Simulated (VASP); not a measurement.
Level of theory: HSE06 screened hybrid, VASP's PBE PAW potentials (set 64) (plane waves; VASP 6.6.1).

VASP input:

INCAR:
```
AEXX=0.25
ALGO=Normal
EDIFF=1E-5
ENCUT=400
GGA=PE
HFSCREEN=0.2
ISIF=0
ISMEAR=0
ISYM=0
LASPH=.True.
LCHARG=.False.
LHFCALC=.True.
LREAL=Auto
LWAVE=.False.
NELECT=254.0
NELM=50
NELMIN=4
PREC=Normal
PRECFOCK=Fast
SIGMA=0.05
SYSTEM=Si63
```

File KPOINTS:
```
Automatic mesh
0
Gamma
1 1 1
0 0 0
```

POSCAR:
```
Si63
1
   10.9370747000     0.0000000000     0.0000000000
    0.0000000000    10.9370747000     0.0000000000
    0.0000000000     0.0000000000    10.9370747000
Si
63
Direct
  0.4999482495   0.0006588978   0.0001111324
  0.6240515500   0.1257893166   0.1262115283
  0.7494919617   0.2504390410   0.0007852438
  0.8742296142   0.3760701449   0.1259771742
  0.7496229389   0.0003459669   0.2507999112
  0.8741919617   0.1260420761   0.3760902227
  0.0000153063   0.0001347175   0.0001353353
  0.1252027939   0.1249904031   0.1252246533
  0.2506304392   0.2506495110   0.9996417681
  0.3757691366   0.3755492511   0.1254018842
  0.5000949104   0.5001097206   0.0000898984
  0.6246837249   0.6243522065   0.1254663910
  0.7493925823   0.7495359105   0.9995504436
  0.8750645844   0.8750110023   0.1249382211
  0.2507266469   0.9995807268   0.2509446764
  0.3758063690   0.1256108430   0.3758127072
  0.5000831261   0.2525811811   0.2525035173
  0.6189168758   0.3810806810   0.3811281299
  0.7476677943   0.4998690932   0.2524776235
  0.8747305960   0.6243743506   0.3754837961
  0.5000812237   0.9999660890   0.5001754763
  0.6244962892   0.1253423013   0.6244594531
  0.7475660928   0.2524234755   0.5000824362
  0.8747336775   0.3753997848   0.6244552191
  0.7493250894   0.9994263046   0.7494786263
  0.8750244884   0.1248891371   0.8749150468
  0.0000154903   0.5001295546   0.0004462445
  0.1257661941   0.6239597240   0.1261360247
  0.2504271097   0.7497357645   0.0007681531
  0.3762209624   0.8747494136   0.1256805959
  0.9996587924   0.2507333321   0.2507089584
  0.1254319215   0.3756652580   0.3758950350
  0.2521093572   0.4996804940   0.2521673507
  0.3799514429   0.6203391637   0.3795626923
  0.5002161358   0.7483060130   0.2517413192
  0.6243986737   0.8745943371   0.3757490044
  0.9998148714   0.0003846616   0.5000223279
  0.1258669733   0.1256461458   0.6239866727
  0.2522538194   0.2522720335   0.5001505499
  0.3804357852   0.3807050337   0.6193566425
  0.6201698665   0.6198218602   0.6203816799
  0.7478535019   0.7477473799   0.5000172025
  0.8742895751   0.8744495798   0.6238250442
  0.2506582633   0.0003868725   0.7496377285
  0.3761178652   0.1261355923   0.8741001348
  0.5002103185   0.2525391328   0.7476087350
  0.6244757091   0.3754390040   0.8749158287
  0.7481830940   0.4996979615   0.7482616945
  0.8744863185   0.6239394197   0.8743942499
  0.0006048465   0.7498410878   0.2507492116
  0.1256248329   0.8746370148   0.3764159757
  0.9999818144   0.5000280166   0.5002417830
  0.1253408565   0.6244459795   0.6246435520
  0.2519808792   0.7479978580   0.5001597259
  0.3757310478   0.8746072912   0.6245163028
  0.0007642123   0.2507065218   0.7495479746
  0.1257569625   0.3762216681   0.8747185229
  0.2521217178   0.4999776791   0.7480523622
  0.3753926124   0.6245067675   0.8748076887
  0.5000182305   0.7480937944   0.7481969846
  0.6237279494   0.8746286496   0.8746238486
  0.9995634089   0.7497046545   0.7494364320
  0.1248615644   0.8751571515   0.8751402505
```

POTCAR, in this order: Si (PBE.64 set). Program: vasp_gam. Read from the step before: WAVECAR.

The resulting files:

File OSZICAR:
```
       N       E                     dE             d eps       ncg     rms          rms(c)
DAV:   1    -0.374159823049E+03   -0.37416E+03   -0.12892E+01   318   0.806E+00    0.192E+01
DAV:   2    -0.374266326480E+03   -0.10650E+00   -0.36945E-01   366   0.130E+00    0.125E+01
DAV:   3    -0.374246506868E+03    0.19820E-01   -0.76659E-02   375   0.522E-01    0.746E+00
DAV:   4    -0.374256493965E+03   -0.99871E-02   -0.28253E-02   351   0.245E-01    0.432E+00
DAV:   5    -0.374278717408E+03   -0.22223E-01   -0.92486E-03   378   0.151E-01    0.254E+00
DAV:   6    -0.374314988832E+03   -0.36271E-01   -0.15686E-02   351   0.214E-01    0.149E+00
DAV:   7    -0.374325607544E+03   -0.10619E-01   -0.24132E-02   351   0.168E-01    0.854E-01
DAV:   8    -0.374327338494E+03   -0.17309E-02   -0.10595E-02   360   0.132E-01    0.545E-01
DAV:   9    -0.374323813593E+03    0.35249E-02   -0.92230E-03   378   0.201E-01    0.314E-01
DAV:  10    -0.374325090314E+03   -0.12767E-02   -0.81294E-03   351   0.137E-01    0.207E-01
DAV:  11    -0.374326747027E+03   -0.16567E-02   -0.53621E-03   342   0.108E-01    0.233E-01
DAV:  12    -0.374323999566E+03    0.27475E-02   -0.72442E-03   378   0.177E-01    0.126E-01
DAV:  13    -0.374325360945E+03   -0.13614E-02   -0.66604E-03   351   0.113E-01    0.137E-01
DAV:  14    -0.374326428272E+03   -0.10673E-02   -0.43867E-03   342   0.101E-01    0.195E-01
DAV:  15    -0.374324163600E+03    0.22647E-02   -0.60717E-03   369   0.161E-01    0.950E-02
DAV:  16    -0.374325535339E+03   -0.13717E-02   -0.52990E-03   360   0.950E-02    0.131E-01
DAV:  17    -0.374326157068E+03   -0.62173E-03   -0.37076E-03   351   0.973E-02    0.176E-01
DAV:  18    -0.374324316738E+03    0.18403E-02   -0.51586E-03   369   0.146E-01    0.799E-02
DAV:  19    -0.374325641369E+03   -0.13246E-02   -0.42691E-03   351   0.816E-02    0.127E-01
DAV:  20    -0.374325937013E+03   -0.29564E-03   -0.31140E-03   351   0.942E-02    0.159E-01
DAV:  21    -0.374324462472E+03    0.14745E-02   -0.43699E-03   369   0.134E-01    0.685E-02
DAV:  22    -0.374325700694E+03   -0.12382E-02   -0.34632E-03   351   0.707E-02    0.123E-01
DAV:  23    -0.374325764521E+03   -0.63827E-04   -0.26723E-03   345   0.908E-02    0.144E-01
DAV:  24    -0.374324596555E+03    0.11680E-02   -0.37064E-03   369   0.122E-01    0.596E-02
DAV:  25    -0.374325727445E+03   -0.11309E-02   -0.28092E-03   342   0.619E-02    0.118E-01
DAV:  26    -0.374325631968E+03    0.95477E-04   -0.22884E-03   360   0.875E-02    0.130E-01
DAV:  27    -0.374324717610E+03    0.91436E-03   -0.31398E-03   369   0.111E-01    0.532E-02
DAV:  28    -0.374325730164E+03   -0.10126E-02   -0.23116E-03   342   0.547E-02    0.113E-01
DAV:  29    -0.374325532378E+03    0.19779E-03   -0.19978E-03   345   0.838E-02    0.117E-01
DAV:  30    -0.374324824414E+03    0.70796E-03   -0.26711E-03   378   0.101E-01    0.489E-02
DAV:  31    -0.374325717659E+03   -0.89324E-03   -0.19024E-03   342   0.490E-02    0.107E-01
DAV:  32    -0.374325457804E+03    0.25986E-03   -0.17506E-03   351   0.803E-02    0.106E-01
DAV:  33    -0.374324918250E+03    0.53955E-03   -0.22655E-03   360   0.921E-02    0.453E-02
DAV:  34    -0.374325694924E+03   -0.77667E-03   -0.15937E-03   342   0.445E-02    0.102E-01
DAV:  35    -0.374325402847E+03    0.29208E-03   -0.15564E-03   360   0.765E-02    0.961E-02
DAV:  36    -0.374324999342E+03    0.40351E-03   -0.19186E-03   324   0.838E-02    0.427E-02
DAV:  37    -0.374325667510E+03   -0.66817E-03   -0.13391E-03   342   0.408E-02    0.963E-02
DAV:  38    -0.374325362370E+03    0.30514E-03   -0.13866E-03   351   0.729E-02    0.867E-02
DAV:  39    -0.374325070140E+03    0.29223E-03   -0.16257E-03   333   0.762E-02    0.413E-02
DAV:  40    -0.374325636092E+03   -0.56595E-03   -0.11368E-03   342   0.380E-02    0.906E-02
DAV:  41    -0.374325333567E+03    0.30252E-03   -0.12448E-03   351   0.691E-02    0.782E-02
DAV:  42    -0.374325131582E+03    0.20199E-03   -0.13681E-03   333   0.690E-02    0.403E-02
DAV:  43    -0.374325603448E+03   -0.47187E-03   -0.96334E-04   333   0.356E-02    0.848E-02
DAV:  44    -0.374325313759E+03    0.28969E-03   -0.11118E-03   342   0.654E-02    0.701E-02
DAV:  45    -0.374325184279E+03    0.12948E-03   -0.11405E-03   324   0.623E-02    0.392E-02
DAV:  46    -0.374325571067E+03   -0.38679E-03   -0.82842E-04   333   0.337E-02    0.791E-02
DAV:  47    -0.374325301480E+03    0.26959E-03   -0.98940E-04   342   0.614E-02    0.626E-02
DAV:  48    -0.374325228586E+03    0.72894E-04   -0.94349E-04   324   0.561E-02    0.385E-02
DAV:  49    -0.374325540069E+03   -0.31148E-03   -0.70966E-04   324   0.322E-02    0.735E-02
DAV:  50    -0.374325294926E+03    0.24514E-03   -0.87551E-04   324   0.576E-02
   1 F= -.37432529E+03 E0= -.37432519E+03  d E =-.200289E-03
```

### OUTCAR
```
------------------------ aborting loop EDIFF was not reached (unconverged)  ----------------------------
  volume of cell :     1308.29
      direct lattice vectors                 reciprocal lattice vectors
    10.937074700  0.000000000  0.000000000     0.091432127  0.000000000  0.000000000
     0.000000000 10.937074700  0.000000000     0.000000000  0.091432127  0.000000000
     0.000000000  0.000000000 10.937074700     0.000000000  0.000000000  0.091432127
 POSITION                                       TOTAL-FORCE (eV/Angst)
 -----------------------------------------------------------------------------------
      5.46797      0.00721      0.00122        -0.004060     -0.002344     -0.001203
      6.82530      1.37577      1.38038        -0.057606      0.059213     -0.036471
      8.19725      2.73907      0.00859        -0.000888     -0.039542     -0.014558
      9.56151      4.11311      1.37782        -0.010765      0.124857      0.006085
      8.19868      0.00378      2.74302        -0.012569      0.004425     -0.003699
      9.56110      1.37853      4.11333         0.026936      0.050312      0.065496
      0.00017      0.00147      0.00148         0.001598      0.009970      0.002460
      1.36935      1.36703      1.36959         0.013186      0.052909      0.020103
      2.74116      2.74137     10.93316         0.005241     -0.043997      0.000046
      4.10982      4.10741      1.37153        -0.018525     -0.101373      0.047589
      5.46958      5.46974      0.00098        -0.001007      0.005406      0.004363
      6.83221      6.82859      1.37224         0.000057      0.113293      0.041784
      8.19616      8.19773     10.93216         0.006057      0.025595     -0.007224
      9.57065      9.57006      1.36646        -0.025665     -0.042471      0.036689
      2.74222     10.93249      2.74460         0.010411      0.007011     -0.000527
      4.11022      1.37382      4.11029        -0.013426      0.015195     -0.012966
      5.46945      2.76250      2.76165         0.119997      0.036918      0.068931
      6.76914      4.16791      4.16843         0.153229      0.196650     -0.120512
      8.17730      5.46711      2.76137         0.147365     -0.272937     -0.140516
      9.56699      6.82883      4.10669        -0.046808      0.115976     -0.004155
      5.46943     10.93670      5.47046         0.000947      0.006255     -0.003095
      6.83016      1.37088      6.82976         0.007657      0.036254      0.010823
      8.17619      2.76077      5.46944        -0.067721      0.048066     -0.133247
      9.56703      4.10578      6.82971        -0.049731     -0.099477      0.021137
      8.19542     10.93080      8.19710         0.008091      0.004035      0.003066
      9.57021      1.36592      9.56901        -0.020699      0.076188     -0.011297
      0.00017      5.46995      0.00488        -0.005884      0.003194     -0.004966
      1.37551      6.82429      1.37956         0.013035     -0.103928      0.000363
      2.73894      8.19992      0.00840         0.013417      0.013185     -0.010391
      4.11476      9.56720      1.37458         0.039410     -0.053680     -0.032441
     10.93334      2.74229      2.74202         0.000370     -0.040658      0.001617
      1.37186      4.10868      4.11119         0.038875     -0.116702     -0.018859
      2.75734      5.46504      2.75797        -0.136079      0.289741     -0.143658
      4.15556      6.78470      4.15131        -0.105271     -0.178394     -0.091555
      5.47090      8.18428      2.75331        -0.131694     -0.074997      0.081783
      6.82909      9.56550      4.10959         0.013557     -0.020059     -0.009908
     10.93505      0.00421      5.46878         0.003458     -0.001612     -0.005083
      1.37662      1.37420      6.82459        -0.026722      0.063035     -0.039004
      2.75892      2.75912      5.47018         0.069691      0.050921      0.103507
      4.16085      4.16380      6.77395        -0.128372      0.202033      0.165309
      6.78284      6.77904      6.78516         0.103796     -0.185132      0.120065
      8.17933      8.17817      5.46873        -0.068028     -0.061683      0.092313
      9.56217      9.56392      6.82282         0.021937     -0.057837     -0.037141
      2.74147      0.00423      8.19884        -0.004784      0.005391     -0.011489
      4.11363      1.37955      9.56010         0.061893      0.049340      0.021657
      5.47084      2.76204      8.17665        -0.127869      0.041807     -0.068522
      6.82994      4.10620      9.56902         0.019395     -0.099699     -0.049549
      8.18293      5.46523      8.18379         0.137503      0.254095      0.139849
      9.56432      6.82407      9.56332        -0.003508     -0.086851      0.001844
      0.00662      8.20107      2.74246        -0.003182      0.003240      0.002488
      1.37397      9.56597      4.11689        -0.024258     -0.054179      0.056004
     10.93688      5.46884      5.47118         0.003624      0.008738     -0.004845
      1.37086      6.82961      6.83177         0.053157      0.106635      0.011292
      2.75593      8.18091      5.47028         0.082645     -0.059168     -0.131208
      4.10940      9.56565      6.83038        -0.022868     -0.026602      0.006967
      0.00836      2.74200      8.19786        -0.007590     -0.052276     -0.000937
      1.37541      4.11476      9.56686         0.000138      0.122007     -0.018422
      2.75747      5.46829      8.18150        -0.140721     -0.271109      0.139813
      4.10570      6.83028      9.56784        -0.007445      0.116856     -0.038717
      5.46874      8.18196      8.18309         0.093058     -0.085357     -0.078718
      6.82176      9.56588      9.56583        -0.030833     -0.053664      0.028382
     10.93230      8.19958      8.19664        -0.005040      0.021503      0.000848
      1.36562      9.57166      9.57147         0.039885     -0.054526     -0.017789
 -----------------------------------------------------------------------------------
    total drift:                                0.004226      0.033151      0.038255
  FREE ENERGIE OF THE ION-ELECTRON SYSTEM (eV)
  ---------------------------------------------------
  free  energy   TOTEN  =      -374.3252949255 eV

  energy  without entropy=     -374.3250946365  energy(sigma->0) =     -374.32519478

  exchange ACFDT corr.  =         0.00000000  see jH, gK, PRB 81, 115126
```
(Selected blocks of OUTCAR.)

**stdout**
```
...
DAV:  31    -0.374325717659E+03   -0.89324E-03   -0.19024E-03   342   0.490E-02    0.107E-01
DAV:  32    -0.374325457804E+03    0.25986E-03   -0.17506E-03   351   0.803E-02    0.106E-01
DAV:  33    -0.374324918250E+03    0.53955E-03   -0.22655E-03   360   0.921E-02    0.453E-02
DAV:  34    -0.374325694924E+03   -0.77667E-03   -0.15937E-03   342   0.445E-02    0.102E-01
DAV:  35    -0.374325402847E+03    0.29208E-03   -0.15564E-03   360   0.765E-02    0.961E-02
DAV:  36    -0.374324999342E+03    0.40351E-03   -0.19186E-03   324   0.838E-02    0.427E-02
DAV:  37    -0.374325667510E+03   -0.66817E-03   -0.13391E-03   342   0.408E-02    0.963E-02
DAV:  38    -0.374325362370E+03    0.30514E-03   -0.13866E-03   351   0.729E-02    0.867E-02
DAV:  39    -0.374325070140E+03    0.29223E-03   -0.16257E-03   333   0.762E-02    0.413E-02
DAV:  40    -0.374325636092E+03   -0.56595E-03   -0.11368E-03   342   0.380E-02    0.906E-02
DAV:  41    -0.374325333567E+03    0.30252E-03   -0.12448E-03   351   0.691E-02    0.782E-02
DAV:  42    -0.374325131582E+03    0.20199E-03   -0.13681E-03   333   0.690E-02    0.403E-02
DAV:  43    -0.374325603448E+03   -0.47187E-03   -0.96334E-04   333   0.356E-02    0.848E-02
DAV:  44    -0.374325313759E+03    0.28969E-03   -0.11118E-03   342   0.654E-02    0.701E-02
DAV:  45    -0.374325184279E+03    0.12948E-03   -0.11405E-03   324   0.623E-02    0.392E-02
DAV:  46    -0.374325571067E+03   -0.38679E-03   -0.82842E-04   333   0.337E-02    0.791E-02
DAV:  47    -0.374325301480E+03    0.26959E-03   -0.98940E-04   342   0.614E-02    0.626E-02
DAV:  48    -0.374325228586E+03    0.72894E-04   -0.94349E-04   324   0.561E-02    0.385E-02
DAV:  49    -0.374325540069E+03   -0.31148E-03   -0.70966E-04   324   0.322E-02    0.735E-02
DAV:  50    -0.374325294926E+03    0.24514E-03   -0.87551E-04   324   0.576E-02

 -----------------------------------------------------------------------------
|                                                                             |
|           W    W    AA    RRRRR   N    N  II  N    N   GGGG   !!!           |
|           W    W   A  A   R    R  NN   N  II  NN   N  G    G  !!!           |
|           W    W  A    A  R    R  N N  N  II  N N  N  G       !!!           |
|           W WW W  AAAAAA  RRRRR   N  N N  II  N  N N  G  GGG   !            |
|           WW  WW  A    A  R   R   N   NN  II  N   NN  G    G                |
|           W    W  A    A  R    R  N    N  II  N    N   GGGG   !!!           |
|                                                                             |
|     The electronic self-consistency was not achieved in the given           |
|     number of steps (NELM). The forces and other quantities evaluated       |
|     might not be reliable so examine the results carefully. If you find     |
|     spurious results, we suggest increasing NELM, if you were close to      |
|     convergence or switching to a different ALGO or adjusting the           |
|     density mixing parameters otherwise.                                    |
|                                                                             |
 -----------------------------------------------------------------------------

   1 F= -.37432529E+03 E0= -.37432519E+03  d E =-.200289E-03
```

Convergence was not reached.

The cell is charged, with a uniform compensating background. The supercell is sampled at Γ alone, which is coarse: total energies, pressure and levels can be off, energies of defects by several tenths of an eV.

The cell is a supercell with a defect, built from Si (diamond): vac_Si, charge -2. The cell's shape comes from a PBE relaxation. The run is not spin-polarised, so no state with unpaired spins was tried.
